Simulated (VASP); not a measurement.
# SF₄, excitations by TDDFT: which settings are enough?

SF₄, molecule in box, 5 atoms in the cell. PBE0, TDDFT by the Casida equation; PAW potentials F, S (PBE set). VASP 6.6.1.

Wanted: first excitation within 0.05 eV.

Kernel: hybrid exchange.

POSCAR of the starting run:
```
SF4
1.0
   12.0000000000      0.0000000000      0.0000000000
    0.0000000000     12.0000000000      0.0000000000
    0.0000000000      0.0000000000     12.0000000000
F S
4 1
Direct
    0.4532333340      0.4810016690      0.5977349980
    0.6280583340      0.4615016665      0.5409516680
    0.3799916640      0.4935600023      0.4284849980
    0.5333833340      0.5937183298      0.4530766680
    0.5053333340      0.4702183323      0.4797516680
```

The series start from Conduction bands in the pairs: 36; Valence bands in the pairs: 12; Vacuum around the molecule (Å): 9; Plane-wave cutoff (eV): 400. Each series keeps the choices made before it, and each single choice may use up half of a tolerance. Times cover all steps of a run.

## Conduction bands in the pairs

| Conduction bands in the pairs | First excitation (eV) | Time (s) |
|---|---|---|
| 4 | 7.074 | 88 |
| 12 | 7.052 | 89 |
| 24 | 7.035 | 89 |
| 36 | 7.026 | 90 |
| 60 | 7.014 | 127 |
| 100 (reference) | 6.982 | 174 |

## Valence bands in the pairs

| Valence bands in the pairs | First excitation (eV) | Time (s) |
|---|---|---|
| 1 | 7.360 | 170 |
| 3 | 7.317 | 171 |
| 6 | 7.176 | 172 |
| 12 (reference) | 6.982 | 174 |

## Vacuum around the molecule (Å)

| Vacuum around the molecule (Å) | First excitation (eV) | Time (s) |
|---|---|---|
| 6 | 6.965 | 55 |
| 9 (reference) | 6.982 | 174 |
| 12 | no result | 382 |

## Plane-wave cutoff (eV)

| Plane-wave cutoff (eV) | First excitation (eV) | Time (s) |
|---|---|---|
| 280 | 7.119 | 37 |
| 340 | 7.013 | 44 |
| 400 | 6.965 | 55 |
| 480 (reference) | 6.951 | 77 |

## Question

The rows run from the loosest to the tightest. For each series: choose the loosest value from which every tighter one stays within half of the tolerance.

## Answer

- Conduction bands in the pairs: 100, the tightest run, since the next looser one is off by more than half of the tolerance (convergence isn't shown beyond it)
- Valence bands in the pairs: 12, the tightest run, since the next looser one is off by more than half of the tolerance (convergence isn't shown beyond it)
- Vacuum around the molecule (Å): 6
- Plane-wave cutoff (eV): 400

## All choices together

| Input | First excitation (eV) | Time (s) |
|---|---|---|
| one pair of orbitals (naive) | 7.370 | 88 |
| chosen settings | 6.965 | 55 |
| reference settings throughout | 6.964 | 281 |

The chosen settings stay within the tolerance of the reference run, but the reference itself isn't shown to be converged in: Conduction bands in the pairs, Valence bands in the pairs.

## The input

INCAR.step1:
```
EDIFF = 1E-5 ; ENCUT = 400
ISMEAR = 0 ; LASPH = T
LCHARG = F ; LWAVE = T
NBANDS = 121 ; PREC = Accurate
SIGMA = 0.02
```

INCAR.step2:
```
AEXX = 0.25 ; ALGO = Normal
CSHIFT = 0.1 ; EDIFF = 1E-7
ENCUT = 400 ; GGA = PE
HFRCUT = -1 ; ISMEAR = 0
ISTART = 1 ; LASPH = T
LCHARG = F ; LHFCALC = T
LOPTICS = T ; LWAVE = T
NBANDS = 121 ; NEDOS = 2000
PREC = Accurate ; PRECFOCK = Fast
SIGMA = 0.02
```

INCAR.step3:
```
AEXX = 0.25 ; ALGO = TDHF
ANTIRES = 0 ; CSHIFT = 0.15
EDIFF = 1E-7 ; ENCUT = 400
ENCUTGW = 150 ; GGA = PE
HFRCUT = -1 ; IBSE = 2
ISMEAR = 0 ; ISTART = 1
LADDER = T ; LASPH = T
LCHARG = F ; LFXC = T
LHARTREE = T ; LHFCALC = T
LWAVE = F ; NBANDS = 124
NBANDSO = 12 ; NBANDSV = 100
NBSEEIG = 6 ; NOMEGA = 1000
OMEGAMAX = 25 ; PREC = Accurate
PRECFOCK = Fast ; SIGMA = 0.02
```

KPOINTS:
```
k-points
0
Gamma
  1 1 1
```

POSCAR:
```
SF4
1.0
    9.0000000000      0.0000000000      0.0000000000
    0.0000000000      9.0000000000      0.0000000000
    0.0000000000      0.0000000000      9.0000000000
F S
4 1
Direct
    0.4376444453      0.4746688920      0.6303133307
    0.6707444453      0.4486688887      0.5546022240
    0.3399888853      0.4914133364      0.4046466640
    0.5445111120      0.6249577731      0.4374355573
    0.5071111120      0.4602911098      0.4730022240
```

Commands (each step's output is kept before the next begins):
```
cat potpaw_PBE.64/F/POTCAR potpaw_PBE.64/S/POTCAR > POTCAR
cp INCAR.step1 INCAR
mpirun -np 4 vasp_gam > vasp.out
cp INCAR.step2 INCAR
mpirun -np 4 vasp_gam > vasp.out
cp INCAR.step3 INCAR
mpirun -np 4 vasp_gam > vasp.out
```

The chosen input took VASP 6.6.1 55 s on 4 cores (Intel Xeon 6975P-C (Granite Rapids)), a shared host.
